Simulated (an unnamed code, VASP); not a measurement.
# InS: VASP beside the unnamed code, part 2 of 2

One calculation is typed for both programs; each brings its own data sets and cutoff. How far apart do they land?  The structure shown is the end of the VASP relaxation below.

VASP 6.6.1 and the unnamed code.

So far: Set-up; VASP: relaxation, PBE; the unnamed code: single point, PBE; Side by side.

## Step 5: VASP: band structure, PBE

Level of this step: PBE; plane waves and PAW (In_d_GW, S_GW) (VASP).

Levels along a path test the potential and the projectors away from the mesh points.

INCAR reads:

```
SYSTEM = InS
PREC = Accurate
ENCUT = 300
EDIFF = 1E-08
NELM = 100
ISMEAR = 0
SIGMA = 0.01
LREAL = .FALSE.
ALGO = Normal
GGA = PE
NBANDS = 25
LORBIT = 11
LWAVE = .TRUE.
LCHARG = .FALSE.
KPAR = 8
```

POSCAR reads:

```
InS
1.0
    3.7888400000      0.0000000000      0.0000000000
   -1.8944200000      3.2812316909      0.0000000000
    0.0000000000      0.0000000000     13.0000000000
In S
2 2
Direct
    0.3333333333      0.6666666667      0.6082746673
    0.3333333333      0.6666666667      0.3917253327
    0.6666666667      0.3333333333      0.7044935505
    0.6666666667      0.3333333333      0.2955064495
```

KPOINTS reads:

```
Automatic mesh
0
Gamma
9 9 1
0 0 0
```

KPOINTS_OPT reads:

```
Line mode
12
Line-mode
Reciprocal
  0.00000000   0.00000000   0.00000000 GAMMA
  0.50000000   0.00000000   0.00000000 M

  0.50000000   0.00000000   0.00000000 M
  0.33333333   0.33333333   0.00000000 K

  0.33333333   0.33333333   0.00000000 K
  0.00000000   0.00000000   0.00000000 GAMMA

  0.00000000   0.00000000   0.00000000 GAMMA
  0.00000000   0.00000000   0.50000000 A

  0.00000000   0.00000000   0.50000000 A
  0.50000000   0.00000000   0.50000000 L

  0.50000000   0.00000000   0.50000000 L
  0.33333333   0.33333333   0.50000000 H

  0.33333333   0.33333333   0.50000000 H
  0.00000000   0.00000000   0.50000000 A

  0.50000000   0.00000000   0.50000000 L
  0.50000000   0.00000000   0.00000000 M

  0.33333333   0.33333333   0.00000000 K
  0.33333333   0.33333333   0.50000000 H
```

Potentials, in the order of the species: In_d_GW and S_GW (PBE family, release 64).

The run is started by

```console
$ mpirun -np 8 vasp_std
```

Numbers of over 12 decimals in the logs are rounded to 6 here.

What it wrote:

```text
[banner, memory and clock lines left out]
running    8 mpi-ranks, on    1 nodes
[...]
[... a notice as in an earlier step ...]

 LDA part: xc-table for (Slater+PW92), standard interpolation
 POSCAR, INCAR and KPOINTS ok, starting setup
[...]
entering main loop
       N       E                     dE             d eps       ncg     rms          rms(c)
DAV:   1     0.447203358956E+03    0.44720E+03   -0.11369E+04   662   0.192E+03
DAV:   2     0.860603907675E+02   -0.36114E+03   -0.34565E+03   748   0.522E+02
DAV:   3    -0.319960865115E+01   -0.89260E+02   -0.87664E+02   998   0.435E+02
DAV:   4    -0.157858861944E+02   -0.12586E+02   -0.12551E+02  1168   0.131E+02
[...]
DAV:  16    -0.152989345371E+02    0.58584E-06   -0.23309E-06  1200   0.184E-02    0.601E-03
DAV:  17    -0.152989342745E+02    0.26261E-06   -0.58322E-07  1008   0.134E-02    0.776E-04
DAV:  18    -0.152989342748E+02   -0.29149E-09   -0.99032E-08   872   0.286E-03
   1 F= -.15298934E+02 E0= -.15298934E+02  d E =-.678977E-29
 Start KPOINTS_OPT (optional k-point list driver)
k-point batch [1-12\108]
       N       E                     dE             ncg
DAV:   1     0.889257469208E+03   -0.43691E+04      694
DAV:   2    -0.317661426541E+04   -0.40659E+04      780
DAV:   3    -0.424281866629E+04   -0.10662E+04     1005
DAV:   4    -0.438151622293E+04   -0.13870E+03     1120
[...]
DAV:  13    -0.438616420529E+04   -0.87102E-07      920
DAV:  14    -0.438616420530E+04   -0.12029E-07      704
DAV:  15    -0.438616420530E+04   -0.16516E-08      616
[...]
k-point batch [97-108\108]
       N       E                     dE             ncg
DAV:   1     0.883073370998E+03   -0.11185E+05      661
DAV:   2    -0.331535032038E+04   -0.41984E+04      706
DAV:   3    -0.432274125676E+04   -0.10074E+04      951
DAV:   4    -0.446993944337E+04   -0.14720E+03     1144
[...]
DAV:  13    -0.447453719397E+04   -0.87713E-07      888
DAV:  14    -0.447453719398E+04   -0.12069E-07      696
DAV:  15    -0.447453719398E+04   -0.15125E-08      624
 writing wavefunctions
```

Hardware: 8 MPI ranks of Intel Xeon Platinum 8488C (Sapphire Rapids), shared host.

OUTCAR, selected parts (step 5):

```text
  Total        1.9884488      1.9884488     -0.2361661      0.0000000      0.0000000      0.0000000
  in kB       19.7123538     19.7123538     -2.3412167      0.0000000      0.0000000      0.0000000
  external PRESSURE =      12.3611636 kB  Pullay stress =       0.0000000 kB

 POSITION                                       TOTAL-FORCE (eV/Angst)
 -----------------------------------------------------------------------------------
     -0.00000      2.18749      7.90757         0.000000     -0.000000     -0.002645
     -0.00000      2.18749      5.09243         0.000000     -0.000000      0.002645
      1.89442      1.09374      9.15842        -0.000000      0.000000      0.015888
      1.89442      1.09374      3.84158        -0.000000     -0.000000     -0.015888
 -----------------------------------------------------------------------------------
    total drift:                                0.000000     -0.000000     -0.000000

  FREE ENERGIE OF THE ION-ELECTRON SYSTEM (eV)
  ---------------------------------------------------
  free  energy   TOTEN  =       -15.2989342748 eV

  energy  without entropy=      -15.2989342748  energy(sigma->0) =      -15.29893427

[... 3 further parts left out ...]
[key lines of the parts left out:]
E-fermi :  -0.4974
```

## Step 6: unnamed code: band structure, PBE

The same cell, functional, mesh and smearing now go to the unnamed code, which takes its cutoff from its data sets.

input.yaml reads:

```yaml
crystal:
  lattice:
    - [3.78884, 0.0, 0.0]
    - [-1.89442, 3.2812316909, 0.0]
    - [0.0, 0.0, 13.0]
  atoms:
    - { symbol: In, position: [0.3333333333, 0.6666666667, 0.6082746673] }
    - { symbol: In, position: [0.3333333333, 0.6666666667, 0.3917253327] }
    - { symbol: S, position: [0.6666666667, 0.3333333333, 0.7044935505] }
    - { symbol: S, position: [0.6666666667, 0.3333333333, 0.2955064495] }
hamiltonian:
  xc: pbe
  pseudopotentials: { kind: paw }
kpoints:
  mp_grid: { grid: [9, 9, 1] }
  band_path:
    path:
      - [0.0, 0.0, 0.0]
      - [0.13636, 0.0, 0.0]
      - [0.31818, 0.0, 0.0]
      - [0.5, 0.0, 0.0]
      - [0.4697, 0.06061, 0.0]
      - [0.40909, 0.18182, 0.0]
      - [0.34848, 0.30303, 0.0]
      - [0.30303, 0.30303, 0.0]
      - [0.18182, 0.18182, 0.0]
      - [0.06061, 0.06061, 0.0]
      - [0.0, 0.0, 0.0]
      - [0.0, 0.0, 0.18182]
      - [0.0, 0.0, 0.36364]
      - [0.0, 0.0, 0.5]
      - [0.13636, 0.0, 0.5]
      - [0.31818, 0.0, 0.5]
      - [0.5, 0.0, 0.5]
      - [0.4697, 0.06061, 0.5]
      - [0.40909, 0.18182, 0.5]
      - [0.34848, 0.30303, 0.5]
      - [0.30303, 0.30303, 0.5]
      - [0.18182, 0.18182, 0.5]
      - [0.12121, 0.12121, 0.5]
      - [0.06061, 0.06061, 0.5]
      - [0.5, 0.0, 0.5]
      - [0.5, 0.0, 0.31818]
      - [0.5, 0.0, 0.13636]
      - [0.5, 0.0, 0.0]
      - [0.33333, 0.33333, 0.13636]
      - [0.33333, 0.33333, 0.31818]
      - [0.33333, 0.33333, 0.5]
    npoints: 1
scf:
  occupations: { method: gaussian, width: 0.01 }
  n_extra_bands: 8
output:
  forces: true
  eigenvalues: true
  write_density: true
  write_potential: true
  elf: true
  volumetric_format: npy
```

The run is started by

```console
$ dft run input.yaml --threads 2 --pin off --max-ram 4608MiB --backend cpu --events-out ev --progress --plain --runs-dir out
```

What it wrote:

```text
[...]
Crystal: 4 atoms, lattice volume = 161.617 Å³
Basis set: ecut = 420 eV, 3163 PW (Γ), exchange–correlation on 54×54×180 points (8 copies of the dense FFT grid, shifted against one another)
Bands: 27, of which v1, the nominal top of the filled ones, is band 19 counted from 1 (18 counted from 0)
Symmetry: 12 space group operations
[...]
k-points: 12 of 81 (time reversal used)
[...]
max |Σ_I F_I| component: 5.09e-17 eV/Å
--- Band table (eV; the first three rows and the last of 12) ---
  k-point 0: bands = [... 15 lower, 0.9208, 0.9743, 0.9743, 1.1838, 3.5190, 5.0474, 7.2083, 7.4190, ... 4 higher]
  k-point 1: bands = [... 15 lower, 0.3762, 0.7769, 0.8446, 1.2487, 3.9821, 5.6149, 6.6390, 7.4020, ... 4 higher]
  k-point 2: bands = [... 15 lower, -0.3854, 0.4431, 0.5421, 1.2972, 4.5148, 5.1396, 6.7817, 6.8461, ... 4 higher]
  k-point 11: bands = [... 15 lower, -1.5175, -0.3906, 0.0016, 0.5283, 4.0274, 4.9612, 5.5722, 6.5225, ... 4 higher]
[key lines of the parts left out:]
SCF converged after 6 iterations
Free energy (F): -13001.869524 eV
Fermi energy:    2.408834 eV
```

Elapsed: 6.7 s, on 2 threads of Arm Neoverse V2, shared host; peak memory 0.38 GiB; 12 s of CPU time.

## Step 7: Side by side

What differs besides the data sets and the points named for the pairs above, as far as they apply: the cutoff is 420 eV in the unnamed code and 300 eV in VASP. Total energies have different zeros and are not compared.

The two programs side by side:

| quantity | unnamed code | VASP | difference |
| --- | --- | --- | --- |
| gap over the path points (eV) | 2.191 | 2.182 | +0.009 |

Levels at points of the path, from each program's valence-band top (eV; 4 filled, then empty):

| k (reciprocal lattice) | unnamed code | VASP |
| --- | --- | --- |
| 0.000 0.000 0.000 | -0.39 -0.33 -0.33 -0.12 2.21 3.74 5.90 | -0.39 -0.33 -0.33 -0.12 2.20 3.74 5.90 |
| 0.136 0.000 0.000 | -1.14 -0.60 -0.52 -0.04 2.83 4.44 5.15 | -1.14 -0.59 -0.52 -0.04 2.82 4.44 5.15 |
| 0.318 0.000 0.000 | -1.78 -1.16 -1.04 -0.15 3.01 3.24 4.94 | -1.78 -1.16 -1.04 -0.15 3.01 3.23 4.94 |
| 0.500 0.000 0.000 | -1.58 -1.44 -1.28 -0.77 2.55 2.93 4.53 | -1.58 -1.44 -1.28 -0.77 2.55 2.92 4.53 |
| 0.470 0.061 0.000 | -1.64 -1.54 -1.35 -0.76 2.62 3.01 4.63 | -1.64 -1.54 -1.35 -0.76 2.62 3.00 4.64 |
| 0.409 0.182 0.000 | -2.27 -1.85 -1.37 -0.72 2.83 3.40 4.68 | -2.27 -1.85 -1.37 -0.73 2.83 3.39 4.68 |
| 0.348 0.303 0.000 | -2.80 -1.71 -1.31 -0.77 2.73 3.64 4.27 | -2.80 -1.71 -1.31 -0.77 2.73 3.63 4.27 |
| 0.303 0.303 0.000 | -2.74 -1.78 -1.32 -0.72 2.78 3.62 4.29 | -2.74 -1.78 -1.32 -0.73 2.78 3.61 4.29 |
| 0.182 0.182 0.000 | -1.70 -1.69 -1.47 -0.08 3.52 3.66 4.96 | -1.70 -1.69 -1.47 -0.08 3.51 3.66 4.96 |
| 0.061 0.061 0.000 | -0.87 -0.53 -0.46 -0.06 2.64 4.28 5.38 | -0.87 -0.53 -0.46 -0.06 2.63 4.28 5.38 |

At this near-relaxed geometry the largest component of a force difference is 11 meV/Å. Among the levels compared (up to four filled and three empty ones at each point), filled levels agree within 3 meV and empty ones within 11 meV.

## Step 8: Outcome

```yaml
difference_in_gap_on_the_k_mesh_single_point_pbe: -0.0094 eV
difference_in_gap_over_the_path_points_band_structure_pbe: 0.0091 eV
```

In words: The difference in gap on the k mesh is -0.0094 eV (single point, PBE), within the 0.08 eV picked in this series as the mark of a large difference. Differences of this kind measure data sets and numerical settings, not the functional's error against experiment.

[Lines on the potential files, build, host, timing and source positions are cut from VASP's logs without a mark.]

[Logs are printed without paths, hosts, clocks, repeated set-up lines and the standing remarks that a program may print on its own settings, such as how far it seeks lower states.]

[Hosts, paths, dates, database ids (printed as entryN), source tags and the programs' standing remarks are cut or masked in the printed files.]
